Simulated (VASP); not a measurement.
# SrZn2Sb2 in VASP: single point with PBEsol

Aim: the single point of SrZn2Sb2 with PBEsol.

All numbers are computed with VASP 6.6.1; they aren't measurements. Logs are shortened: lines on timing, memory, paths and dates and some standing lists are left out, and cuts for length are marked.

### 1 The cell of the first run

The typed cell holds 5 atoms: a = 4.467 Å, b = 4.467 Å, c = 7.420 Å, α = 90.00°, β = 90.00°, γ = 60.00°.

### 2 Single point, PBEsol

INCAR reads:

```
SYSTEM = SrZn2Sb2
PREC = Accurate
ENCUT = 520
EDIFF = 1E-7
ISMEAR = -1
SIGMA = 0.1
LREAL = .FALSE.
LASPH = .TRUE.
NELM = 80
ALGO = Normal
ISIF = 2
LWAVE = .FALSE.
LCHARG = .TRUE.
GGA = PS
LELF = .TRUE.
LVHAR = .TRUE.
NBANDS = 30
```

KPOINTS reads:

```
Automatic mesh
0
G
  9 9 5
  0 0 0
```

POSCAR reads:

```
SrZn2Sb2
1.0
    2.2336420000      3.8687780000      0.0000000000
   -2.2336420000      3.8687780000      0.0000000000
    0.0000000000      0.0000000000      7.4204930000
Sr Zn Sb
1 2 2
Direct
    0.0000000000      0.0000000000      0.0000000000
    0.3333000000      0.3334000000      0.6308000000
    0.6667000000      0.6666000000      0.3692000000
    0.3333000000      0.3334000000      0.2508000000
    0.6667000000      0.6666000000      0.7492000000
```

Potentials or basis: VASP PAW PBE potentials, release 64 (Sr_sv, Zn, Sb).

Run with:

```
> cat potpaw_PBE.64/Sr_sv/POTCAR potpaw_PBE.64/Zn/POTCAR potpaw_PBE.64/Sb/POTCAR > POTCAR
> mpirun -np 1 vasp_std > vasp.out
```

OUTCAR:

```text
SYSTEM = SrZn2Sb2
   PREC = Accurate
   ENCUT = 520
   EDIFF = 1E-7
   ISMEAR = -1
   LREAL = .FALSE.
   LASPH = .TRUE.
   NELM = 80
   ISIF = 2
   GGA = PS

 ion  position               nearest neighbor table
   1  0.000  0.000  0.000-   5 3.18   4 3.18   5 3.18   4 3.18   5 3.18   4 3.18   3 3.76   2 3.76
                             3 3.76   2 3.76   2 3.76   3 3.76
   2  0.333  0.333  0.631-   5 2.72   5 2.72   5 2.73   4 2.82   1 3.76   1 3.76   1 3.76
   3  0.667  0.667  0.369-   4 2.72   4 2.72   4 2.73   5 2.82   1 3.76   1 3.76   1 3.76
   4  0.333  0.333  0.251-   3 2.72   3 2.72   3 2.73   2 2.82   1 3.18   1 3.18   1 3.18
   5  0.667  0.667  0.749-   2 2.72   2 2.72   2 2.73   3 2.82   1 3.18   1 3.18   1 3.18

  LATTYP: Found a hexagonal cell.
 ALAT       =     4.4672810296
 C/A-ratio  =     1.6610759321

  Lattice vectors:

 A1 = (   2.2336420000,  -3.8687780000,   0.0000000000)
 A2 = (   2.2336420000,   3.8687780000,   0.0000000000)
 A3 = (   0.0000000000,   0.0000000000,   7.4204930000)

Analysis of symmetry for initial positions (statically):
=====================================================================
 Subroutine PRICEL returns:
 Original cell was already a primitive cell.

 Routine SETGRP: Setting up the symmetry group for a
 hexagonal supercell.

 Subroutine GETGRP returns: Found  4 space group operations
 (whereof  4 operations were pure point group operations)
 out of a pool of 24 trial point group operations.

The static configuration has the point symmetry C_2h.

Analysis of symmetry for dynamics (positions and initial velocities):
=====================================================================
 Subroutine PRICEL returns:
 Original cell was already a primitive cell.

 Routine SETGRP: Setting up the symmetry group for a
 hexagonal supercell.

 Subroutine GETGRP returns: Found  4 space group operations
 (whereof  4 operations were pure point group operations)
 out of a pool of 24 trial point group operations.

The dynamic configuration has the point symmetry C_2h.

 Subroutine INISYM returns: Found  4 space group operations
 (whereof  4 operations are pure point group operations),
 and found     1 'primitive' translations

----------------------------------------------------------------------------------------

                                     Primitive cell

  volume of cell :     128.2479

  direct lattice vectors                    reciprocal lattice vectors
     2.233642000  3.868778000  0.000000000     0.223849659  0.129239775  0.000000000
    -2.233642000  3.868778000  0.000000000    -0.223849659  0.129239775  0.000000000
     0.000000000  0.000000000  7.420493000     0.000000000  0.000000000  0.134761936

  length of vectors
     4.467281030  4.467281030  7.420493000     0.258479379  0.258479379  0.134761936

  position of ions in fractional coordinates (direct lattice)
     0.000000000  0.000000000  0.000000000
     0.333300000  0.333400000  0.630800000
     0.666700000  0.666600000  0.369200000
     0.333300000  0.333400000  0.250800000
     0.666700000  0.666600000  0.749200000

  ion indices of the primitive-cell ions
   primitive index   ion index
                 1           1
                 2           2
                 3           3
                 4           4
                 5           5

----------------------------------------------------------------------------------------

 KPOINTS: Automatic mesh

Automatic generation of k-mesh.
 Grid dimensions read from file:
 generate k-points for:    9    9    5

 Generating k-lattice:

  Cartesian coordinates                     Fractional coordinates (reciprocal lattice)
     0.024872184  0.014359975  0.000000000     0.111111111  0.000000000  0.000000000
    -0.024872184  0.014359975  0.000000000     0.000000000  0.111111111  0.000000000
     0.000000000  0.000000000  0.026952387     0.000000000  0.000000000  0.200000000

  Length of vectors
     0.028719931  0.028719931  0.026952387

  Shift w.r.t. Gamma in fractional coordinates (k-lattice)
     0.000000000  0.000000000  0.000000000

 Subroutine IBZKPT returns following result:
 ===========================================

 Found    115 irreducible k-points:

 Following reciprocal coordinates:
            Coordinates               Weight
  0.000000  0.000000  0.000000      1.000000
  0.111111 -0.000000  0.000000      4.000000
 -0.000000  0.111111  0.000000      2.000000
  0.222222 -0.000000  0.000000      4.000000
 -0.000000  0.222222  0.000000      2.000000
  0.333333 -0.000000  0.000000      4.000000
[... 16 lines left out ...]
  0.333333 -0.444444  0.000000      4.000000
 -0.222222  0.333333  0.000000      4.000000
 [... further k-points ...]
   k-points           NKPTS =    115   k-points in BZ     NKDIM =    115   number of bands    NBANDS=     30
   number of dos      NEDOS =    301   number of ions     NIONS =      5
   total plane-waves  NPLWV =  72576
   dimension x,y,z NGX =    36 NGY =   36 NGZ =   56
   dimension x,y,z NGXF=    72 NGYF=   72 NGZF=  112
   ions per type =               1   2   2
   NGX,Y,Z   is equivalent  to a cutoff of  13.40, 13.40, 12.55 a.u.
   NGXF,Y,Z  is equivalent  to a cutoff of  26.79, 26.79, 25.09 a.u.
 SYSTEM =  SrZn2Sb2
   PREC   = accura    normal or accurate (medium, high low for compatibility)
   ISTART =      0    job   : 0-new  1-cont  2-samecut
   ICHARG =      2    charge: 1-file 2-atom 10-const
   ISPIN  =      1    spin polarized calculation?
   LNONCOLLINEAR =      F non collinear calculations
   LSORBIT =      F    spin-orbit coupling
   LASPH  =      T    aspherical Exc in radial PAW
   ENCUT  =  520.0 eV  38.22 Ry    6.18 a.u.   8.31  8.31 13.80*2*pi/ulx,y,z
   NELM   =     80;   NELMIN=  2; NELMDL= -5     # of ELM steps
   EDIFF  = 0.1E-06   stopping-criterion for ELM
   LREAL  =      F    real-space projection
   EDIFFG = 0.1E-05   stopping-criterion for IOM
   NSW    =      0    number of steps for IOM
   IBRION =     -1    ionic relax: 0-MD 1-quasi-New 2-CG
   NFREE  =      0    steps in history (QN), initial steepest desc. (CG)
   ISIF   =      2    stress and relaxation
   ISYM   =      2    0-nonsym 1-usesym 2-fastsym
   POTIM  = 0.5000    time-step for ionic-motion
   TEBEG  =    0.0;   TEEND  =   0.0 temperature during run
   PSTRESS=    0.0 pullay stress
   NELECT =      44.0000    total number of electrons
   NUPDOWN=      -1.0000    fix difference up-down
   EMIN   =  10.00;   EMAX   =-10.00  energy-range for DOS
   EFERMI =   0.00;   METHOD = LEGACY
   ISMEAR =    -1;   SIGMA  =   0.10  broadening in eV -4-tet -1-fermi 0-gaus
   EFERMI_NEDOS =   21; number of points for ismear=-14 and -15
   IALGO  =     38    algorithm
   IMIX   =      4    mixing-type and parameters
     AMIX     =   0.40;   BMIX     =  1.00
     AMIX_MAG =   1.60;   BMIX_MAG =  1.00
  volume/ion in A,a.u.               =      25.65       173.09
  Fermi-wavevector in a.u.,A,eV,Ry     =   1.146064  2.165748 17.870757  1.313464
  Thomas-Fermi vector in A             =   2.282750
   LORBIT       =      0    0 simple, 1 ext, 2 COOP (PROOUT), +10 PAW based schemes
   GGA     = PS    functional components
   LHFCALC =     F    Hartree Fock is set to
   AEXX    =    0.0000 exact exchange contribution
   IVDW    =     0    specifies the selected vdW correction
   LEPSILON=     F    determine dielectric tensor
   LRPA    =     F    only Hartree local field effects (RPA)
 non-spin polarized calculation
  energy-cutoff  :      520.00
  volume of cell :      128.25
 maximum number of plane-waves:      3476
 NGX is ok and might be reduce to    36
   NGX = 17   NGY = 17   NGZ = 27

 number of electron      43.9999977 magnetization

 Free energy of the ion-electron system (eV)
  ---------------------------------------------------
  ext. energy  EPLUGINS =         0.00000000
  ---------------------------------------------------
  free energy    TOTEN  =       -16.32150943 eV

  energy without entropy =      -16.31286993  energy(sigma->0) =      -16.31718968

 E-fermi :   4.6062     XC(G=0):  -9.7829

 val. band max:        4.5266378209   @ k =   0.0000   0.0000   0.4000
 cond. band min:       4.6896953669   @ k =   0.0000   0.0000   0.0000
 fundamental gap:      0.1630575461
 Fermi energy:         4.6061646909

 k-point     1 :       0.0000    0.0000    0.0000
  band No.  band energies     occupation
      1     -30.8256      2.00000
      2     -13.0407      2.00000
      3     -12.8859      2.00000
      4     -12.8859      2.00000
      5      -6.2778      2.00000
      6      -5.0373      2.00000
[... 22 lines left out ...]
     29       7.7590      0.00000
     30       8.1827      0.00000

 k-point     2 :       0.1111   -0.0000    0.0000
  band No.  band energies     occupation
      1     -30.8248      2.00000
      2     -13.0341      2.00000
      3     -12.9070      2.00000
      4     -12.8900      2.00000
      5      -6.1752      2.00000
      6      -5.0107      2.00000
[... 22 lines left out ...]
     29       7.7439      0.00000
     30       8.2572      0.00000

 k-point     3 :      -0.0000    0.1111    0.0000
  band No.  band energies     occupation
      1     -30.8248      2.00000
      2     -13.0341      2.00000
      3     -12.9070      2.00000
      4     -12.8899      2.00000
      5      -6.1752      2.00000
      6      -5.0108      2.00000
[... 22 lines left out ...]
     29       7.7437      0.00000
     30       8.2569      0.00000

 k-point     4 :       0.2222   -0.0000    0.0000
  band No.  band energies     occupation
      1     -30.8226      2.00000
      2     -13.0176      2.00000
      3     -12.9590      2.00000
      4     -12.9002      2.00000
      5      -5.8904      2.00000
      6      -4.9454      2.00000
[... 22 lines left out ...]
     29       8.6877      0.00000
     30       9.2762      0.00000

 k-point     5 :      -0.0000    0.2222    0.0000
  band No.  band energies     occupation
      1     -30.8226      2.00000
      2     -13.0176      2.00000
      3     -12.9591      2.00000
      4     -12.9001      2.00000
      5      -5.8905      2.00000
      6      -4.9455      2.00000
[... 22 lines left out ...]
     29       8.6881      0.00000
     30       9.2751      0.00000
[... 526 lines left out ...]
     29       9.4863      0.00000
     30       9.6250      0.00000

 k-point    22 :      -0.4444    0.2222    0.0000
  band No.  band energies     occupation
      1     -30.8179      2.00000
      2     -13.0312      2.00000
      3     -12.9801      2.00000
      4     -12.9628      2.00000
      5      -5.0293      2.00000
      6      -4.8606      2.00000
[... 22 lines left out ...]
     29       9.5075      0.00000
     30       9.8116      0.00000

 k-point    23 :       0.3333   -0.4444    0.0000
  band No.  band energies     occupation
      1     -30.8179      2.00000
      2     -13.0312      2.00000
      3     -12.9800      2.00000
      4     -12.9628      2.00000
      5      -5.0294      2.00000
      6      -4.8606      2.00000
[... 22 lines left out ...]
     29       9.5069      0.00000
     30       9.8120      0.00000

 k-point    24 :      -0.2222    0.3333    0.0000
  band No.  band energies     occupation
      1     -30.8179      2.00000
      2     -13.0313      2.00000
      3     -12.9800      2.00000
      4     -12.9628      2.00000
      5      -5.0296      2.00000
      6      -4.8606      2.00000
[... 22 lines left out ...]
     29       9.5070      0.00000
     30       9.8117      0.00000

 [... further k-points ...]

------------------------ aborting loop because EDIFF is reached ----------------------------------------

  FORCE on cell =-STRESS in cart. coord.  units (eV):
  Direction    XX          YY          ZZ          XY          YZ          ZX
  --------------------------------------------------------------------------------------
  -------------------------------------------------------------------------------------
  Total        0.8864892      0.8873099      0.4716882      0.0007121      0.0002026     -0.0003510
  in kB       11.0747487     11.0850021      5.8927152      0.0088967      0.0025315     -0.0043845
  external PRESSURE =       9.3508220 kB  Pullay stress =       0.0000000 kB

 VOLUME and BASIS-vectors are now :
 -----------------------------------------------------------------------------
  energy-cutoff  :      520.00
  volume of cell :      128.25
      direct lattice vectors                 reciprocal lattice vectors
     2.233642000  3.868778000  0.000000000     0.223849659  0.129239775  0.000000000
    -2.233642000  3.868778000  0.000000000    -0.223849659  0.129239775  0.000000000
     0.000000000  0.000000000  7.420493000     0.000000000  0.000000000  0.134761936

 POSITION                                       TOTAL-FORCE (eV/Angst)
 -----------------------------------------------------------------------------------
      0.00000      0.00000      0.00000        -0.000000      0.000000      0.000000
     -0.00022      2.57931      4.68085         0.001646     -0.000950     -0.024368
      0.00022      5.15824      2.73965        -0.001646      0.000950      0.024368
     -0.00022      2.57931      1.86106         0.002117     -0.001222      0.914918
      0.00022      5.15824      5.55943        -0.002117      0.001222     -0.914918
 -----------------------------------------------------------------------------------
    total drift:                               -0.000000      0.000000      0.000000

  FREE ENERGIE OF THE ION-ELECTRON SYSTEM (eV)
  ---------------------------------------------------
  free  energy   TOTEN  =       -16.3215094288 eV

  energy  without entropy=      -16.3128699289  energy(sigma->0) =      -16.31718968
```

It took 4.9 min on 1 thread of Intel Xeon Platinum 8488C (Sapphire Rapids), shared host; peak memory 0.57 GiB.

Results:

- Free energy: -16.3215 eV
- Pressure: 0.9 GPa
- Largest force: 0.915 eV/Å
- Band gap on the k mesh: zero (bands 22 and 23 overlap by 0.19 eV)

Forces on the atoms (eV/Å):
```
Sr   0.000  0.000  0.000
Zn   0.002 -0.001 -0.024
Zn  -0.002  0.001  0.024
Sb   0.002 -0.001  0.915
Sb  -0.002  0.001 -0.915
```

Levels at points of the mesh, in eV from the Fermi level:
```
           k point  band 20  band 21  band 22  band 23  band 24  band 25
(0.00, 0.00, 0.00)    -0.39     0.08     0.08     0.23     1.20     1.79
```

Caveat: semilocal functionals underestimate gaps, and a narrow one can read as zero; the PAW data sets were made with another functional, which shifts forces and pressure a little; spin-orbit coupling is left out, which moves the levels of the heavy elements.

The gap in the log of VASP goes by the Fermi energy; the results here count the filled bands.